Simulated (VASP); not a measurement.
Level of theory: PBE GGA, VASP's PBE PAW potentials (set 64) (plane waves; VASP).

A VASP calculation is set up with these files.

KPOINTS:
```
Automatic mesh
0
Gamma
10 10 8
0 0 0
```

### POSCAR
```
HfB2
3.1413910
  0.4999999458  -0.8660253838   0.0000000000
  0.4999999458   0.8660253838   0.0000000000
  0.0000000000   0.0000000000   1.1114165197
Hf B
1 2
Direct
 -0.0079582588   0.9920417412   0.0000000000
  0.3333330000   0.6666670000   0.5000000000
  0.6666670000   0.3333330000   0.5000000000
```

### INCAR
```
SYSTEM = HfB2
PREC = Accurate; ENCUT = 600; LREAL = F
LASPH = T
EDIFF = 1E-7; NELM = 100; ALGO = Normal
LMAXMIX = 6
ISMEAR = 1; SIGMA = 0.1
GGA = PE
ISIF = 2
LWAVE = F; LCHARG = F
```

POTCAR, in this order: Hf_pv B (PBE.64 set). Program: vasp_std.

Unless said otherwise, spin-orbit coupling is left out, though it shifts the bands of the heavy elements here.

Question: What does the run give for the energy per atom (σ→0), largest force, band gap (on the k-mesh)?

Answer: 
```
Property                                                    Result
------------------------  ----------------------------------------
energy per atom (σ→0)                               -8799 meV/atom
band gap (on the k-mesh)  none (metal, semimetal or under 0.01 eV)
largest force                                      0.00662 Ha/bohr
```

File OSZICAR:
```
...
DAV:   8    -0.264003792387E+02    0.62600E-01   -0.43921E-01  4456   0.469E+00    0.173E+00
DAV:   9    -0.263961955245E+02    0.41837E-02   -0.30074E-02  4332   0.137E+00    0.244E-01
DAV:  10    -0.263961617991E+02    0.33725E-04   -0.81110E-04  4572   0.248E-01    0.345E-01
DAV:  11    -0.263961625807E+02   -0.78166E-06   -0.10452E-04  4484   0.817E-02    0.177E-01
DAV:  12    -0.263961582195E+02    0.43612E-05   -0.10846E-05  4600   0.291E-02    0.215E-02
DAV:  13    -0.263961584107E+02   -0.19121E-06   -0.45091E-07  4468   0.669E-03    0.355E-03
DAV:  14    -0.263961584214E+02   -0.10690E-07   -0.70489E-09  2724   0.769E-04
   1 F= -.26396158E+02 E0= -.26395985E+02  d E =-.519896E-03
```

The compound is HfB2 in the AlB2 type structure. This cell was strained or had an atom moved on purpose.
